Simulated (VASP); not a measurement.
These are PBE GGA, VASP's PBE PAW potentials (set 64) (plane waves; VASP) values and carry that method's errors.

A VASP calculation is set up with these files.

**INCAR**
```
! general
SYSTEM  = Ta16S
PREC    = Normal
ENCUT   = 400
LREAL   = .False.
LASPH   = .True.

! electronic loop
EDIFF   = 1E-6
NELM    = 100
NELMIN  = 4
ALGO    = Normal
LMAXMIX = 6

! smearing
ISMEAR  = 1
SIGMA   = 0.1

! functional
GGA     = PE

! output
LWAVE   = .False.
LCHARG  = .False.
LORBIT  = 11
LVHAR   = .True.

! other
LDIPOL  = .True.
IDIPOL  = 3
DIPOL   = 0.5 0.5 0.5
```

### KPOINTS
```
Automatic mesh
0
Gamma
5 6 1
0 0 0
```

**POSCAR**
```
Ta16S
21.0562420
  0.3142803775   0.0000000000   0.0000000000
  0.1571401888   0.2222297978   0.0000000000
  0.0000000000   0.0000000000   1.0000000191
Ta S
16 1
Direct
  0.7500000000   0.5000000000   0.3387908722
  0.2500000000   0.5000000000   0.3387908722
  0.7500000000   0.0000000000   0.3377427707
  0.2500000000   0.0000000000   0.3382887165
  0.9998035920   0.0000000000   0.4449168080
  0.5001964080   0.0000000000   0.4449168080
  0.0000162717   0.4999674566   0.4452669546
  0.4999837283   0.5000325434   0.4452669546
  0.7500000000   0.5000000000   0.5570829643
  0.2500000000   0.5000000000   0.5570829643
  0.7500000000   0.0000000000   0.5546649890
  0.2500000000   0.0000000000   0.5594618248
  0.9785215281   0.0000000000   0.6658673112
  0.5214784719   0.0000000000   0.6658673112
  0.0072746144   0.4854507712   0.6631208998
  0.4927253856   0.5145492288   0.6631208998
  0.2500000000   0.0000000000   0.7446350789
```

POTCAR, in this order: Ta S (PBE.64 set). Program: vasp_std. Read from the step before: WAVECAR.

Output of the run:

**OSZICAR**
```
       N       E                     dE             d eps       ncg     rms          rms(c)
DAV:   1    -0.188308347680E+03   -0.18831E+03   -0.25766E-01  3096   0.133E+00    0.105E+00
DAV:   2    -0.196273491287E+03   -0.79651E+01   -0.30427E+01  3112   0.162E+01    0.110E+01
DAV:   3    -0.188148062760E+03    0.81254E+01   -0.25751E+01  3288   0.128E+01    0.105E+00
DAV:   4    -0.188236571137E+03   -0.88508E-01   -0.14490E+00  2584   0.256E+00    0.202E-01
DAV:   5    -0.188243699907E+03   -0.71288E-02   -0.86979E-02  2672   0.820E-01    0.122E-01
DAV:   6    -0.188244017918E+03   -0.31801E-03   -0.60212E-03  2696   0.196E-01    0.906E-02
DAV:   7    -0.188244007465E+03    0.10454E-04   -0.63690E-04  2736   0.631E-02    0.688E-02
DAV:   8    -0.188243968775E+03    0.38690E-04   -0.27783E-04  2384   0.489E-02    0.260E-02
DAV:   9    -0.188243964393E+03    0.43814E-05   -0.13821E-04  2416   0.313E-02    0.126E-02
DAV:  10    -0.188243964818E+03   -0.42499E-06   -0.19097E-05  2504   0.128E-02    0.992E-03
DAV:  11    -0.188243965753E+03   -0.93432E-06   -0.39193E-06  1536   0.602E-03
   1 F= -.18824397E+03 E0= -.18824597E+03  d E =0.601893E-02
```

**OUTCAR**
```
------------------------ aborting loop because EDIFF is reached ----------------------------------------
  FORCE on cell =-STRESS in cart. coord.  units (eV):
  Direction    XX          YY          ZZ          XY          YZ          ZX
  --------------------------------------------------------------------------------------
  Total       -6.5995549     -8.8476926     -2.7730112      0.0000000      0.0000000      0.0000000
  in kB      -16.2167222    -21.7409468     -6.8139674      0.0000000      0.0000000      0.0000000
  external PRESSURE =     -14.9238788 kB  Pullay stress =       0.0000000 kB
  volume of cell :      652.02
      direct lattice vectors                 reciprocal lattice vectors
     6.617563685  0.000000000  0.000000000     0.151113015 -0.106853032  0.000000000
     3.308781843  4.679324401  0.000000000     0.000000000  0.213706064  0.000000000
     0.000000000  0.000000000 21.056242402     0.000000000  0.000000000  0.047491854
 POSITION                                       TOTAL-FORCE (eV/Angst)
 -----------------------------------------------------------------------------------
      6.61756      2.33966      7.13366        -0.000000      0.000000      0.098027
      3.30878      2.33966      7.13366        -0.000000      0.000000      0.098027
      4.96317      0.00000      7.11159        -0.000000      0.000000      0.213842
      1.65439      0.00000      7.12309        -0.000000      0.000000      0.186758
      6.61626      0.00000      9.36828        -0.001299      0.000000     -0.087346
      3.31008      0.00000      9.36828         0.001299      0.000000     -0.087346
      1.65439      2.33951      9.37565         0.000000      0.011850     -0.021230
      4.96317      2.33981      9.37565        -0.000000     -0.011850     -0.021230
      6.61756      2.33966     11.73007        -0.000000      0.000000      0.002132
      3.30878      2.33966     11.73007        -0.000000      0.000000      0.002132
      4.96317      0.00000     11.67916        -0.000000      0.000000     -0.105383
      1.65439      0.00000     11.78016        -0.000000      0.000000     -0.122878
      6.47543      0.00000     14.02066         0.151800      0.000000     -0.081723
      3.45092      0.00000     14.02066        -0.151800      0.000000     -0.081723
      1.65439      2.27158     13.96283         0.000000      0.038401      0.018867
      4.96317      2.40774     13.96283        -0.000000     -0.038401      0.018867
      1.65439      0.00000     15.67922         0.000000      0.000000     -0.029795
 -----------------------------------------------------------------------------------
    total drift:                               -0.000005     -0.000008      0.000498
  FREE ENERGIE OF THE ION-ELECTRON SYSTEM (eV)
  ---------------------------------------------------
  free  energy   TOTEN  =      -188.2439657526 eV

  energy  without entropy=     -188.2499846822  energy(sigma->0) =     -188.24597206

 total charge

# of ion       s       p       d       tot
------------------------------------------
    1        0.720   0.511   3.279   4.511
    2        0.720   0.511   3.279   4.511
    3        0.720   0.506   3.267   4.493
    4        0.719   0.505   3.278   4.502
    5        0.717   0.735   3.349   4.800
    6        0.717   0.735   3.349   4.800
    7        0.716   0.740   3.352   4.809
    8        0.716   0.740   3.352   4.809
    9        0.710   0.745   3.355   4.810
   10        0.710   0.745   3.355   4.810
   11        0.721   0.745   3.362   4.827
   12        0.707   0.752   3.263   4.722
   13        0.706   0.652   3.344   4.703
   14        0.706   0.652   3.344   4.703
   15        0.705   0.573   3.257   4.535
   16        0.705   0.573   3.257   4.535
   17        1.344   2.365   0.000   3.709
--------------------------------------------------
tot         12.760  12.784  53.044  78.588
```
(Selected blocks of OUTCAR.)

This is a static run at fixed positions. Its electronic loop converged, but forces of up to 0.21 eV/Å remain, so the geometry is not fully relaxed.

The cell is a thin slab with vacuum, built from Ta (bcc): (110) face, S adsorbed.
